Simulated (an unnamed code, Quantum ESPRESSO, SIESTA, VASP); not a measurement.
## One structure in several programs: Zr (P-1, 2 atoms in the cell)

Self-consistent single point, at a second geometry (atoms moved at random). First geometry:

```
Zr
1.0
    3.20911     0.00000     0.00000
   -1.60455     2.77917     0.00000
    0.00000     0.00000     5.12412
Zr
2
Cartesian
  0.00000   1.85278   1.28103
  1.60455   0.92639   3.84309
```

Second geometry:
```
CELL_PARAMETERS angstrom
      3.20911     0.00000     0.00000
     -1.60455     2.77917     0.00000
      0.00000     0.00000     5.12412
ATOMIC_POSITIONS crystal
  Zr 0.33740 0.66208 0.25049
  Zr 0.66260 0.33792 0.74951
```

Shared settings, as the unnamed code writes them: kpoints.mp_grid.grid = 16 16 9; scf.occupations.method = gaussian; scf.occupations.width = 0.136 eV. Potentials and cutoffs stand in the table.

| code | model | ΔF from the first geometry (meV/atom) | pressure (GPa) | largest force (eV/Å) | cutoff |
|---|---|---|---|---|---|
| VASP | PBE, VASP's PBE PAW potentials (set 64) | 0.6 | 1.64 | 0.049 | 300 eV |
| Quantum ESPRESSO | PBE, SSSP 1.1.2 efficiency (PBE) pseudopotentials | 0.5 | 2.26 | 0.048 | 40 Ry |
| SIESTA | GGA PBE, numerical atomic orbitals DZP, PseudoDojo PBE standard norm-conserving potentials (rewritten from UPF to PSML) | 0.6 | 0.65 | 0.055 | grid 300 Ry |
| unnamed code | PBE, PAW files | 0.5 | 2.31 | 0.048 | 420 eV |

The spread over the programs that give each value: ΔF from the first geometry within 0.1 meV/atom; pressure within 1.66 GPa; largest force within 0.007 eV/Å.

SIESTA uses small atom-centred bases, whose incompleteness enters pressures, forces and empty levels differently from a plane-wave cutoff. The unnamed code's pressure is given at a fixed set of plane waves, as the other plane-wave codes print theirs. In the pressure, SIESTA (by 1.60) lies more than 1 GPa from the median of the plane-wave programs.

VASP's run is marked for a possible Pulay error in its stress at this cutoff; no cutoff test was made.

The starting cell comes from a database of computed structures (which also holds hypothetical and non-ambient phases and stackings), without a prior relaxation at this level. Its lattice was rescaled by a random factor within 2.5 % of one. For this run, on top of that: atoms moved at random.

Keys are those of the unnamed code.
